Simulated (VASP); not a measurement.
# A VASP study of MnS (PBE + D3(BJ) + U): structure first, properties next, part 2 of 11

What structure does MnS take at this level, and what are its properties? The start is a cell from a database of measured crystal structures.

VASP 6.6.1, plane waves and PAW; the level of theory is named at each step.

So far, gap on the k-mesh (eV): step 2 (magnetic order: ferromagnetic) 0.312.

The database entry behind the starting cell differs from later determinations by our own check (an axis about 0.2 % short against later determinations), so it need not match the best structure at ambient conditions.

## (3) Magnetic order: antiferromagnetic, q = (0, 0, 1/2)

This step: PBE with D3(BJ), DFT+U (Mn d 3 eV), spin-polarised from an antiferromagnetic start; plane waves and PAW (Mn_pv, S) (VASP 6.6.1).

System of this step: MnS. It takes space group Fm-3m (No. 225, cubic). Conventional cell: a = 5.209 Å, b = 5.209 Å, c = 5.209 Å, α = 90.00°, β = 90.00°, γ = 90.00°. Nearest to Mn lie 6 S at 2.60 Å. Nearest to S lie 6 Mn at 2.60 Å. Farther neighbours and most contacts between anions are not listed.

Next, a pattern with opposite moments, which needs a doubled cell; q is given in the reciprocal vectors of the primitive cell.

Input file INCAR:

```
SYSTEM = MnS
PREC = Accurate
ENCUT = 400
EDIFF = 1E-06
NELM = 100
ISMEAR = 0
SIGMA = 0.05
LREAL = .FALSE.
ALGO = Normal
GGA = PE
IVDW = 12
NBANDS = 27
ISPIN = 2
MAGMOM = 4 -4 0 0
LDAU = .TRUE.
LDAUTYPE = 2
LDAUL = 2 -1
LDAUU = 3 0
LDAUJ = 0 0
LDAUPRINT = 1
LASPH = .TRUE.
LMAXMIX = 4
LORBIT = 11
LWAVE = .FALSE.
LCHARG = .FALSE.
KPAR = 4
ISIF = 2
```

Input file POSCAR:

```
MnS
1.0
    0.0000000000      2.6045000000      2.6045000000
    2.6045000000      0.0000000000      2.6045000000
    5.2090000000      5.2090000000      0.0000000000
Mn S
2 2
Direct
    0.0000000000      0.0000000000      0.0000000000
    0.0000000000      0.0000000000      0.5000000000
    0.5000000000      0.5000000000      0.2500000000
    0.5000000000      0.5000000000      0.7500000000
```

Input file KPOINTS:

```
Automatic mesh
0
Gamma
7 7 7
0 0 0
```

Potentials, in the order of the species: Mn_pv and S (PBE family, release 64).

The run is started by

```sh
> mpirun -np 4 vasp_std
```

Log:

```text
[banner, memory and clock lines left out]
running    4 mpi-ranks, on    1 nodes
 distrk:  each k-point on    1 cores,    4 groups
 distr:  one band on    1 cores,    1 groups

 POSCAR found type information on POSCAR MnS
 POSCAR found :  2 types and       4 ions
 LDA part: xc-table for (Slater+PW92), standard interpolation
 POSCAR, INCAR and KPOINTS ok, starting setup
 FFT: planning ... GRIDC
 FFT: planning ... GRID_SOFT
 FFT: planning ... GRID
 WAVECAR not read
 entering main loop
       N       E                     dE             d eps       ncg     rms          rms(c)
DAV:   1     0.331592825552E+03    0.33159E+03   -0.18540E+04  5288   0.127E+03
DAV:   2    -0.104478486397E+01   -0.33264E+03   -0.32157E+03  4838   0.376E+02
DAV:   3    -0.255148732810E+02   -0.24470E+02   -0.24046E+02  5625   0.105E+02
DAV:   4    -0.261688992534E+02   -0.65403E+00   -0.65209E+00  5431   0.172E+01
DAV:   5    -0.261809464170E+02   -0.12047E-01   -0.12043E-01  5634   0.263E+00    0.160E+01
DAV:   6    -0.258430723492E+02    0.33787E+00   -0.19787E+01  5032   0.426E+01    0.161E+01
DAV:   7    -0.264904212168E+02   -0.64735E+00   -0.25045E+00  4908   0.134E+01    0.939E+00
DAV:   8    -0.264944438027E+02   -0.40226E-02   -0.25884E-01  5540   0.432E+00    0.524E+00
DAV:   9    -0.265133935487E+02   -0.18950E-01   -0.43153E-02  5137   0.194E+00    0.417E-01
DAV:  10    -0.265161241449E+02   -0.27306E-02   -0.11018E-02  5836   0.135E+00    0.274E-01
DAV:  11    -0.265166162944E+02   -0.49215E-03   -0.15897E-03  5708   0.278E-01    0.167E-01
DAV:  12    -0.265167631570E+02   -0.14686E-03   -0.33728E-04  5221   0.124E-01    0.747E-02
DAV:  13    -0.265167871360E+02   -0.23979E-04   -0.41011E-05  5099   0.460E-02    0.345E-02
DAV:  14    -0.265167896126E+02   -0.24766E-05   -0.97425E-06  5137   0.204E-02    0.141E-02
DAV:  15    -0.265167901047E+02   -0.49218E-06   -0.10740E-05  5630   0.198E-02    0.532E-03
DAV:  16    -0.265167904641E+02   -0.35934E-06   -0.10740E-06  2740   0.728E-03
   1 F= -.28150925E+02 E0= -.28150925E+02  d E =-.597295E-16  mag=    -0.0000
```

Run time: 18 s. Hardware: 4 MPI ranks of Intel Xeon Platinum 8559C (Emerald Rapids), shared host; peak memory 0.97 GiB.

From OUTCAR (step 3):

```text
  LATTYP: Found a trigonal (rhomboedric) cell.
 ALAT       =     6.3796960351
 COS(alpha) =     0.8333333333

 Subroutine GETGRP returns: Found 12 space group operations
 (whereof 12 operations were pure point group operations)

The static configuration has the point symmetry D_3d.

 Found     44 irreducible k-points:

   k-points           NKPTS =     44   k-points in BZ     NKDIM =     44   number of bands    NBANDS=     27

   dimension x,y,z NGX =    24 NGY =   24 NGZ =   48
   dimension x,y,z NGXF=    48 NGYF=   48 NGZF=   96

   ENCUT  =  400.0 eV  29.40 Ry    5.42 a.u.   6.01  6.01 12.01*2*pi/ulx,y,z

   NELECT =      38.0000    total number of electrons

atom =   1  type =  1  l = 2

 onsite density matrix

spin component  1

  0.9272 -0.0001 -0.0011 -0.0001 -0.0000
 -0.0001  0.9272 -0.0006  0.0001  0.0010
 -0.0011 -0.0006  0.9470 -0.0006 -0.0000
 -0.0001  0.0001 -0.0006  0.9272 -0.0010
 -0.0000  0.0010 -0.0000 -0.0010  0.9470

spin component  2

  0.0181 -0.0000  0.0009 -0.0000  0.0000
 -0.0000  0.0181  0.0005  0.0000 -0.0008
  0.0009  0.0005  0.1018  0.0005 -0.0000
 -0.0000  0.0000  0.0005  0.0181  0.0008
  0.0000 -0.0008 -0.0000  0.0008  0.1018

 occupancies and eigenvectors

  o =  0.0180  v =  0.0000  0.0000  0.0000  0.0000  0.0000 -0.8161 -0.4291  0.0139 -0.3870 -0.0004      0.0000  0.0000  0.0000  0.0000  0.0000  0.0000  0.0000  0.0000  0.0000  0.0000
  o =  0.0180  v =  0.0000  0.0000  0.0000  0.0000  0.0000  0.0243 -0.6946 -0.0004  0.7189 -0.0139      0.0000  0.0000  0.0000  0.0000  0.0000  0.0000  0.0000  0.0000  0.0000  0.0000
  o =  0.0182  v =  0.0000  0.0000  0.0000  0.0000  0.0000 -0.5774  0.5774 -0.0000  0.5774 -0.0000      0.0000  0.0000  0.0000  0.0000  0.0000  0.0000  0.0000  0.0000  0.0000  0.0000
  o =  0.1018  v =  0.0000  0.0000  0.0000  0.0000  0.0000  0.0113  0.0051  0.9983  0.0062  0.0571      0.0000  0.0000  0.0000  0.0000  0.0000  0.0000  0.0000  0.0000  0.0000  0.0000
  o =  0.1018  v =  0.0000  0.0000  0.0000  0.0000  0.0000 -0.0006 -0.0101 -0.0571  0.0095  0.9983      0.0000  0.0000  0.0000  0.0000  0.0000  0.0000  0.0000  0.0000  0.0000  0.0000
  o =  0.9270  v =  0.8145  0.3987  0.0688  0.4158  0.0008  0.0000  0.0000  0.0000  0.0000  0.0000      0.0000  0.0000  0.0000  0.0000  0.0000  0.0000  0.0000  0.0000  0.0000  0.0000
  o =  0.9270  v = -0.0099 -0.7103 -0.0008  0.7004  0.0688  0.0000  0.0000  0.0000  0.0000  0.0000      0.0000  0.0000  0.0000  0.0000  0.0000  0.0000  0.0000  0.0000  0.0000  0.0000
  o =  0.9274  v =  0.5774 -0.5774  0.0000 -0.5774  0.0000  0.0000  0.0000  0.0000  0.0000  0.0000      0.0000  0.0000  0.0000  0.0000  0.0000  0.0000  0.0000  0.0000  0.0000  0.0000
  o =  0.9471  v = -0.0561 -0.0259  0.9967 -0.0302  0.0438  0.0000  0.0000  0.0000  0.0000  0.0000      0.0000  0.0000  0.0000  0.0000  0.0000  0.0000  0.0000  0.0000  0.0000  0.0000
  o =  0.9471  v =  0.0025  0.0498 -0.0438 -0.0473  0.9967  0.0000  0.0000  0.0000  0.0000  0.0000      0.0000  0.0000  0.0000  0.0000  0.0000  0.0000  0.0000  0.0000  0.0000  0.0000

atom =   2  type =  1  l = 2

 onsite density matrix

spin component  1

spin component  2

  0.9272 -0.0001 -0.0011 -0.0001 -0.0000
 -0.0001  0.9272 -0.0006  0.0001  0.0010
 -0.0011 -0.0006  0.9470 -0.0006  0.0000
 -0.0001  0.0001 -0.0006  0.9272 -0.0010
 -0.0000  0.0010  0.0000 -0.0010  0.9470

 occupancies and eigenvectors

  o =  0.0180  v = -0.8078 -0.5062  0.0137 -0.3016 -0.0020  0.0000  0.0000  0.0000  0.0000  0.0000      0.0000  0.0000  0.0000  0.0000  0.0000  0.0000  0.0000  0.0000  0.0000  0.0000
  o =  0.0180  v = -0.1182  0.6405  0.0020 -0.7587  0.0137  0.0000  0.0000  0.0000  0.0000  0.0000      0.0000  0.0000  0.0000  0.0000  0.0000  0.0000  0.0000  0.0000  0.0000  0.0000
  o =  0.0182  v = -0.5774  0.5774 -0.0000  0.5774 -0.0000  0.0000  0.0000  0.0000  0.0000  0.0000      0.0000  0.0000  0.0000  0.0000  0.0000  0.0000  0.0000  0.0000  0.0000  0.0000
  o =  0.1018  v =  0.0111  0.0037  0.9822  0.0074  0.1874  0.0000  0.0000  0.0000  0.0000  0.0000      0.0000  0.0000  0.0000  0.0000  0.0000  0.0000  0.0000  0.0000  0.0000  0.0000
  o =  0.1018  v = -0.0021 -0.0107 -0.1874  0.0086  0.9822  0.0000  0.0000  0.0000  0.0000  0.0000      0.0000  0.0000  0.0000  0.0000  0.0000  0.0000  0.0000  0.0000  0.0000  0.0000
  o =  0.9270  v =  0.0000  0.0000  0.0000  0.0000  0.0000  0.8077  0.3126  0.0682  0.4951  0.0089      0.0000  0.0000  0.0000  0.0000  0.0000  0.0000  0.0000  0.0000  0.0000  0.0000
  o =  0.9270  v =  0.0000  0.0000  0.0000  0.0000  0.0000  0.1054  0.7522  0.0089 -0.6468 -0.0682      0.0000  0.0000  0.0000  0.0000  0.0000  0.0000  0.0000  0.0000  0.0000  0.0000
  o =  0.9274  v =  0.0000  0.0000  0.0000  0.0000  0.0000  0.5774 -0.5774 -0.0000 -0.5774  0.0000      0.0000  0.0000  0.0000  0.0000  0.0000  0.0000  0.0000  0.0000  0.0000  0.0000
  o =  0.9471  v =  0.0000  0.0000  0.0000  0.0000  0.0000 -0.0561 -0.0281  0.9976 -0.0281 -0.0000      0.0000  0.0000  0.0000  0.0000  0.0000  0.0000  0.0000  0.0000  0.0000  0.0000
  o =  0.9471  v =  0.0000  0.0000  0.0000  0.0000  0.0000  0.0000  0.0486  0.0000 -0.0486  0.9976      0.0000  0.0000  0.0000  0.0000  0.0000  0.0000  0.0000  0.0000  0.0000  0.0000

 E-fermi :   6.1284

 spin component 1
 k-point     1 :       0.0000    0.0000    0.0000
  band No.  band energies     occupation
    ...
     15       4.9167      1.00000
     16       4.9167      1.00000
     17       5.0277      1.00000
     18       5.0277      1.00000
     19       5.0317      1.00000
     20       8.7105      0.00000
     21       8.7105      0.00000
     22       8.7181      0.00000
     23       8.9838      0.00000
     24       9.7606      0.00000
    ...

 k-point     2 :       0.1429    0.0000    0.0000
  band No.  band energies     occupation
    ...
     15       3.8313      1.00000
     16       4.1037      1.00000
     17       4.3535      1.00000
     18       5.4208      1.00000
     19       5.4387      1.00000
     20       8.5197      0.00000
     21       8.7944      0.00000
     22       8.9186      0.00000
     23       9.3427      0.00000
     24       9.3626      0.00000
    ...

 k-point     3 :       0.2857    0.0000    0.0000
  band No.  band energies     occupation
    ...
     15       2.9037      1.00000
     16       3.1710      1.00000
     17       3.8576      1.00000
     18       5.3654      1.00000
     19       5.4645      1.00000
     20       8.1989      0.00000
     21       8.9502      0.00000
     22       9.1138      0.00000
     23       9.4725      0.00000
     24       9.4889      0.00000
    ...

 k-point     4 :       0.4286    0.0000    0.0000
  band No.  band energies     occupation
    ...
     15       2.8257      1.00000
     16       3.2945      1.00000
     17       3.5053      1.00000
     18       5.1075      1.00000
     19       5.3688      1.00000
     20       7.9694      0.00000
     21       8.4036      0.00000
     22       9.3430      0.00000
     23       9.3602      0.00000
     24       9.9436      0.00000
    ...

 Edisp (eV)   -1.63413

  Total      -1.24181    -1.24181    -1.24181    -0.08560     0.08560     0.08560
  in kB     -28.15363   -28.15363   -28.15363    -1.94068     1.94068     1.94068
  external pressure =      -28.15 kB  Pullay stress =        0.00 kB

  energy-cutoff  :      400.00
  volume of cell :       70.67
      direct lattice vectors                 reciprocal lattice vectors
     0.000000000  2.604500000  2.604500000    -0.191975427  0.191975427  0.191975427
     2.604500000  0.000000000  2.604500000     0.191975427 -0.191975427  0.191975427
     5.209000000  5.209000000  0.000000000     0.095987714  0.095987714 -0.095987714

 POSITION                                       TOTAL-FORCE (eV/Angst)
 -----------------------------------------------------------------------------------
      0.00000      0.00000      0.00000         0.000000      0.000000      0.000000
      2.60450      2.60450      0.00000        -0.000000     -0.000000      0.000000
      2.60450      2.60450      2.60450        -0.000000     -0.000000     -0.000000
      5.20900      5.20900      2.60450         0.000000      0.000000     -0.000000
 -----------------------------------------------------------------------------------
    total drift:                                0.000000      0.000000     -0.000000

  FREE ENERGIE OF THE ION-ELECTRON SYSTEM (eV)
  ---------------------------------------------------
  free  energy   TOTEN  =       -28.1509253161 eV

  energy  without entropy=      -28.1509253161  energy(sigma->0) =      -28.15092532

 total charge
# of ion       s       p       d       tot
------------------------------------------
    1        0.213   6.165   4.915  11.293
    2        0.213   6.165   4.915  11.293
    3        1.322   2.447   0.000   3.769
    4        1.322   2.447   0.000   3.769
--------------------------------------------------
tot          3.071  17.224   9.831  30.125

 magnetization (x)
# of ion       s       p       d       tot
------------------------------------------
    1        0.024   0.019   4.408   4.451
    2       -0.024  -0.019  -4.408  -4.451
    3        0.000   0.000   0.000   0.000
    4        0.000   0.000   0.000   0.000
--------------------------------------------------
tot          0.000   0.000   0.000   0.000

[... 6 further parts left out ...]
```

At this level the cell is under a tension of 2.8 GPa, so at these settings it is away from equilibrium.

Numbers from this step:

```
SCF cycles                     : 16
electrons                      : 38
bands                          : 27
irreducible k-points           : 44
symmetry operations            : 12
free energy (TOTEN)            : -28.15 eV
Fermi energy                   : 6.128 eV
pressure                       : -2.815 GPa
valence top at k               : 0, 0, 0.4286
least direct gap at k          : 0, 0, 0.4286
gap on the k-mesh              : 2.077 eV
least direct gap on the k-mesh : 2.598 eV
```

Spin moment in the PAW sphere by atom:

```tsv
atom	spin moment in the PAW sphere (μB)
Mn1	4.45
Mn2	-4.45
S3	0.00
S4	0.00
```

The energy lies -39.7 meV an atom from the first pattern. The run ends antiferromagnetic with a largest moment of 4.45 μB, and the mesh shows a gap of 2.08 eV.

[end of part 2 of 11]

[Lines on the potential files, build, host, timing and source positions are cut from VASP's logs without a mark.]

[Logs are printed without paths, hosts, clocks, repeated set-up lines and the standing remarks that a program may print on its own settings, such as how far it seeks lower states.]

[Hosts, paths, dates, database ids (printed as entryN), source tags and the programs' standing remarks are cut or masked in the printed files.]

[A measured line is paired with the nearest computed mode of its activity, which favours agreement.]

[In band tables of VASP the shares of atoms and orbitals are scaled to a sum of 1 inside the atoms' spheres.]
